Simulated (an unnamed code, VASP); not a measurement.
**Os2Au in VASP and in the unnamed code**

```
CELL_PARAMETERS angstrom
0.00000 2.80398 2.80398
2.80398 0.00000 2.80398
2.80398 2.80398 0.00000
ATOMIC_POSITIONS crystal
Os 0.25000 0.25000 0.25000
Os 0.75000 0.75000 0.75000
Au 0.00000 0.00000 0.00000
```

Alike in both runs: task relaxation of cell and atoms; functional PBE; k mesh 6 × 6 × 6; occupations gaussian, width 0.1 eV; no spin polarisation.

|  | VASP | unnamed code |
| --- | --- | --- |
| version | VASP 6.6.1 | unnamed code |
| potentials or method | VASP PAW PBE potentials, release 64 (Os, Au) | scalar-relativistic, plane waves, PAW |
| plane-wave cutoff (eV) | 600 | 420 |
| valence electrons in the cell | 27 | 51 |

```csv
,VASP,unnamed code,unnamed code less VASP
"gap on the k mesh at the Fermi level, each at its own relaxed structure (eV)",none,none,-
relaxed volume (Å³/atom),17.98,18.00,+0.012
relaxed cell length with the largest relative difference (Å),4.241,4.242,+0.0010
energy change over the relaxation (meV/atom),-631,-639,-7.9
```

A gap of «none» marks a metal or a gap that the smearing closes. The two sets of potentials don't hold the same shells in valence.

Caveats: the volume moved by over 15 % (VASP). The runs have no spin-orbit coupling, so splittings on Au, Os are missing.

Time and hardware:

|  | VASP | unnamed code |
| --- | --- | --- |
| wall time | not given | 3.9 s |
| run on | 1 core | 1 thread |
| processor | Intel Xeon Platinum 8259CL (Skylake/Cascade Lake) | Intel Xeon 6975P-C (Granite Rapids) |
| launch command | `mpirun -np 1 vasp_std > vasp.out` | `dft run input.yaml --threads 1 --pin off --max-ram 2560MiB --backend cpu --events-out ev --progress --plain --runs-dir out` |

Each time is that of a single run on a shared host, so it is rough. The unnamed code's time covers its whole relaxation, of 5 steps. The unnamed code was a development build.
